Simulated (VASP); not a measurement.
SiC (wurtzite), at 1.04 of the tabulated volume:

```yaml
crystal:
  lattice:
    - [1.56027, -2.70246, 0.00000]
    - [1.56027, 2.70246, 0.00000]
    - [0.00000, 0.00000, 5.11646]
  atoms:
    - { symbol: Si, position: [0.66667, 0.33333, 0.50000] }
    - { symbol: Si, position: [0.33333, 0.66667, 0.00000] }
    - { symbol: C, position: [0.66667, 0.33333, 0.87500] }
    - { symbol: C, position: [0.33333, 0.66667, 0.37500] }
```

The lowest empty band near K, direction to Γ, from PBE with spin-orbit coupling in VASP (PAW); its two spin partners are averaged. The gap over the points computed is 2.32 eV, and the next band on that side lies 5.68 eV away at the edge.

Run with 520 eV cut-off, 9×9×5 Γ-centred mesh, Gaussian smearing of 0.050 eV, potentials Si C.

```tsv
distance from the edge in k (1/Å)	distance in energy (meV)
0.025	5.4
0.035	10.4
0.050	21.1
0.070	41.1
```

Q: Fit E(1 + αE) = ħ²k²/2m* (ħ²/2m0 = 3.810 eV Å²) and predict the row at 0.095 1/Å.

A: The rows don't resolve α, so a parabola serves: the electron mass is m* = 0.453 m0, and so 75.9 meV. The run gave 75.0 meV, -0.9 meV from the fit.

Left out are points under 3 meV from the edge, since the levels carry 0.1 meV, and points farther than half the way to the next band.

The compound is SiC in the wurtzite structure, the rare 2H polytype. The cell was not relaxed at this level.
